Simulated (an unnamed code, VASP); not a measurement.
## ZrTeSe in two plane-wave programs

Aim: how closely do two programs agree when they are given the same cell, functional and k mesh? The cell is taken from a series of runs on this material, whose earlier steps may have relaxed, scaled, displaced or heated it; both programs get it as it stands.

Calculated with the unnamed code; plane waves, with VASP 6.6.1 beside it; PBE.

## (1) The structure

The cell holds 3 atoms: 1 Zr, 1 Se and 1 Te. Cell: a = 3.889 Å, b = 3.918 Å, c = 30.000 Å, α = 90.0°, β = 90.0°, γ = 119.8°. Vacuum lies along c.

## (2) the unnamed code: zone-centre phonons, PBE, pair 1

The unnamed code runs on its PAW soft_1 files.

Second derivatives magnify differences that forces hide, and they need a tight electronic threshold.

Input file input.yaml:

```yaml
crystal:
  lattice:
    - [3.8889826561, 0.0, 0.0]
    - [-1.9444913281, 3.4016373528, 0.0]
    - [0.0, 0.0, 30.0]
  atoms:
    - { symbol: Zr, position: [0.0002241563, 0.0004483125, 0.3367587659] }
    - { symbol: Se, position: [0.332373174, 0.664746348, 0.3857505631] }
    - { symbol: Te, position: [0.6674026698, 0.3348053395, 0.2741573377] }
  periodic: [true, true, false]
kpoints:
  mp_grid: { grid: [12, 12, 1] }
hamiltonian:
  xc: pbe
  pseudopotentials: { kind: paw, paw: { folder: soft_1 } }
scf:
  occupations: { method: methfessel_paxton, width: 0.2 }
output:
  eigenvalues: true
phonons:
  method: dfpt
```

Launch:

```sh
> dft run input.yaml --threads 4 --pin off --max-ram 16384MiB --backend cpu --events-out ev --progress --plain --runs-dir out
```

Numbers of over 12 decimals in the logs are rounded to 6 here.

Log:

```text
zone centre: on kpoints.mp_grid the ground state, and the responses unless they are solved on pairs of k-points, stand on 43 of the mesh's 144 k-points, reduced under 2 symmetry operations, with k and −k counted as one. Each operation leaves every solved displacement unchanged or reverses it
Engine: dft, aarch64-unknown-linux-gnu
Pseudopotentials: kind: paw
Pseudopotential: Zr, paw, valence charge 12, recommended cutoff 420 eV (normal), soft_1/Zr.paw
Pseudopotential: Se, paw, valence charge 16, recommended cutoff 420 eV (normal), soft_1/Se.paw
Pseudopotential: Te, paw, valence charge 16, recommended cutoff 420 eV (normal), soft_1/Te.paw
Functional definition: PBE
  parameter kappa = 0.804
  parameter beta = 0.066725
  exchange = pbe_x(kappa = kappa, mu = beta*pi^2/3)
  correlation = pbe_c(beta = beta)
Crystal: 3 atoms, lattice volume = 396.867 Å³
Basis set: ecut = 420 eV, 7869 PW (Γ), exchange–correlation on 54×54×432 points (8 copies of the dense FFT grid, shifted against one another)
Bands: 27, of which v1, the nominal top of the filled ones, is band 22 counted from 1 (21 counted from 0)
Symmetry: 2 space group operations
k-points: 43 of 144 (time reversal used)
Non-local potential: Zr, projectors of the file, l = 0: 3, l = 1: 2, l = 2: 2, l = 3: 1
Non-local potential: Se, projectors of the file, l = 0: 2, l = 1: 2, l = 2: 3, l = 3: 1
Non-local potential: Te, projectors of the file, l = 0: 2, l = 1: 2, l = 2: 2, l = 3: 1
PAW form: soft (Blöchl's): semilocal exchange-correlation on the pseudo side does not see the compensation charge
PAW one-centre angular grid: Zr, 590 points (default); XC on 64 Gauss nodes
PAW one-centre angular grid: Se, 590 points (default); XC on 64 Gauss nodes
PAW one-centre angular grid: Te, 590 points (default); XC on 64 Gauss nodes
Initial density: superposition of atomic densities (neutral atoms: chi_scale 0, normalization atom)
Initial wavefunctions: pseudopotential atomic-orbital guess
Functional: x = pbe(κ = 0.804, μ = 0.219515), c = pbe(β = 0.066725)
SCF iter   1: F=—  HF=-16636.711338 eV  |F-HF|=—  |Δ(HF+E_count)|=         —  Δρ=1.47e-2  dr2=1.37e0  ethr=3.10e-3  ⟨swp⟩=12.8  Hψ=7840  notcnv=0
preconditioner: auto → LDOS  [insulator: Δε(μ)=0.130 eV  Ē_g=7.603 eV  σ=0.200 eV  W_gap=0.51  n_scr=36 (ndim 8)  ℏωp=7.5 eV  f_vac=0.752  D(μ)=0.31/eV (n_scr^D=2)  ε∞_Penn≈2.0  β→1.0]
SCF iter   2: F=—  HF=-16636.941275 eV  |F-HF|=—  |Δ(HF+E_count)|=   2.30e-1  S|Δr|=    0.00e0  Δρ=1.42e-2  dr2=2.35e0  ethr=3.10e-3  ⟨swp⟩=4.5  Hψ=3304  notcnv=0  defer=6
SCF iter   3: F=—  HF=-16636.381502 eV  |F-HF|=—  |Δ(HF+E_count)|=   5.60e-1  S|Δr|=    0.00e0  Δρ=2.40e-3  dr2=1.79e-1  ethr=3.10e-3  ⟨swp⟩=4.8  Hψ=3330  notcnv=0  defer=6
SCF iter   4: F=—  HF=-16636.370610 eV  |F-HF|=—  |Δ(HF+E_count)|=   1.09e-2  S|Δr|=    0.00e0  Δρ=1.50e-3  dr2=3.51e-2  ethr=4.07e-4  ⟨swp⟩=2.1  Hψ=1722  notcnv=0  defer=4
SCF iter   5: F=—  HF=-16636.366540 eV  |F-HF|=—  |Δ(HF+E_count)|=   4.07e-3  S|Δr|=    0.00e0  Δρ=4.07e-4  dr2=1.67e-3  ethr=7.99e-5  ⟨swp⟩=2.3  Hψ=1599  notcnv=0  defer=4
SCF iter   6: F=—  HF=-16636.366284 eV  |F-HF|=—  |Δ(HF+E_count)|=   2.56e-4  S|Δr|=    0.00e0  Δρ=1.34e-4  dr2=9.68e-5  ethr=3.79e-6  ⟨swp⟩=3.0  Hψ=1854  notcnv=0  defer=4
SCF iter   7: F=—  HF=-16636.366326 eV  |F-HF|=—  |Δ(HF+E_count)|=   4.16e-5  S|Δr|=    0.00e0  Δρ=3.77e-5  dr2=5.61e-6  ethr=2.20e-7  ⟨swp⟩=3.6  Hψ=2152  notcnv=0  defer=4
SCF iter   8: F=—  HF=-16636.366331 eV  |F-HF|=—  |Δ(HF+E_count)|=   5.45e-6  S|Δr|=    0.00e0  Δρ=9.34e-6  dr2=2.08e-7  ethr=1.27e-8  ⟨swp⟩=3.4  Hψ=2248  notcnv=0  defer=4
SCF iter   9: F=—  HF=-16636.366411 eV  |F-HF|=—  |Δ(HF+E_count)|=   7.96e-5  S|Δr|=    0.00e0  Δρ=2.49e-6  dr2=2.39e-8  ethr=4.73e-10  ⟨swp⟩=3.5  Hψ=2553  notcnv=0  defer=4
SCF iter  10: F=—  HF=-16636.366411 eV  |F-HF|=—  |Δ(HF+E_count)|=   1.25e-7  S|Δr|=    0.00e0  Δρ=6.74e-7  dr2=1.55e-9  ethr=5.44e-11  ⟨swp⟩=2.8  Hψ=2298  notcnv=0  defer=4
SCF iter  11: F=—  HF=-16636.366411 eV  |F-HF|=—  |Δ(HF+E_count)|=   1.63e-8  S|Δr|=    0.00e0  Δρ=1.59e-7  dr2=6.33e-11  ethr=3.52e-12  ⟨swp⟩=3.2  Hψ=2592  notcnv=0  defer=4
SCF iter  12: F=—  HF=-16636.366411 eV  |F-HF|=—  |Δ(HF+E_count)|=   2.07e-9  S|Δr|=    0.00e0  Δρ=4.36e-8  dr2=1.56e-11  ethr=1.00e-12  ⟨swp⟩=16.0  Hψ=8908  notcnv=0
SCF iter  13: F=-16636.366411 eV  HF=-16636.366411 eV  |F-HF|=8.00e-11  |Δ(HF+E_count)|=  2.84e-10  S|Δr|=    0.00e0  Δρ=1.36e-8  dr2=1.75e-12  ethr=1.00e-12  ⟨swp⟩=8.4  Hψ=5991  notcnv=0
SCF 1 converged in 13 iterations: F = -16636.366411 eV  dr2 = 1.75e-12
  greatest PAW one-centre occupation: 1.000 electrons in one spin orbital (limit 2), on the Se atom at site 1 (counted from 0), in its partial waves of l = 2
DFPT response loops at Γ: preconditioner auto → none (partly filled bands, converged f_vac=0.760); β = 0.50; Broyden in place of MSR1
SCF converged after 13 iterations
Stability not checked: this state was not tested for a lower state beside it, because cold or Methfessel-Paxton smearing, or corrected tetrahedra, fill the levels in a way that the test cannot read (fill_not_monotonic; see scf.lower_state_search)
Free energy (F): -16636.366411 eV
Harris-Foulkes:  -16636.366411 eV  (|F-HF|=8.00e-11)
Internal energy: -16636.367894 eV  (E = F + TS)
E sigma→0 (E₀):  -16636.366782 eV
Entropy (-TS):   0.001483 eV (0.494 meV/atom)
Fermi energy:    -4.901956 eV
--- Per-component energies (eV) ---
  E_band       = -1398.965956
  E_kinetic    = 597.274537
  E_local      = -81286.378435  (includes V_loc(G=0)·N_el)
  E_nonlocal   = -214.604394
  E_hartree    = 40279.660437
  E_xc         = -361.949970
  E_vxc        = -374.592357  (∫ρ·V_xc dr)
  E_paw        = -9765.908616  (= ΣΔE_a)
  E_vpaw       = -679.985770  (= ΣTr[D̂ρ^β])
  E_aug_tail   = -0.000314  (compensation charges beyond the density's cutoff)
  E_ewald      = 34115.538862
  E_smearing   = 0.001483  (= −TS)
  E_closure    = 0.000000  (closes the sum)
  Σ components = -16636.366411   (vs F -16636.366411, Δ=0.00e0)
--- Band table (eV; the first three rows and the last of 43) ---
  k-point 0: bands = [... 18 lower, -7.7293, -6.4881, -4.7823, -4.7202, -4.3302, -4.2684, -3.7524, -1.1889, ... 1 higher]
  k-point 1: bands = [... 18 lower, -7.7065, -6.3337, -5.4672, -5.0673, -4.2148, -3.9068, -3.5374, -1.5398, ... 1 higher]
  k-point 2: bands = [... 18 lower, -7.6557, -6.5838, -6.0505, -5.4813, -4.3328, -3.4715, -3.2585, -1.9656, ... 1 higher]
  k-point 42: bands = [... 18 lower, -8.0236, -7.5583, -7.2663, -6.6804, -3.8839, -3.3720, -2.7644, -1.8563, ... 1 higher]
--- Phonons (Γ-DFPT): 9 representative perturbations + reference, on 43 of 144 k-points (Σ response iterations 47) ---
  k mesh reduced under 2 symmetry operations, with k and −k counted as one. Each operation leaves every solved displacement unchanged or reverses it
  ASR residual: 5.739e-5 → 0.000e0 eV/Å²; symmetrization residual: 3.266e-5 eV/Å²
  ASR residual per site (eV/Å²): 5.74e-5 2.85e-5 3.50e-5
  Γ frequencies (cm⁻¹): 0.00 0.00 0.00 92.83 93.02 141.59 141.82 153.38 233.65
  non-analytic LO–TO correction: not included (Born effective charges unavailable; polar crystals: no LO–TO splitting at Γ)
```

Elapsed: 2.8 min, on 4 threads of Arm Neoverse V2, shared host; peak memory 1.9 GiB.

(Part 1 of 3 ends here.)

[Lines on the potential files, build, host, timing and source positions are cut from VASP's logs without a mark.]

[Logs are printed without paths, hosts, clocks, repeated set-up lines and the standing remarks that a program may print on its own settings, such as how far it seeks lower states.]

[Hosts, paths, dates, database ids (printed as entryN), source tags and the programs' standing remarks are cut or masked in the printed files.]

[VASP runs that did not converge can be left out without a line of their own.]
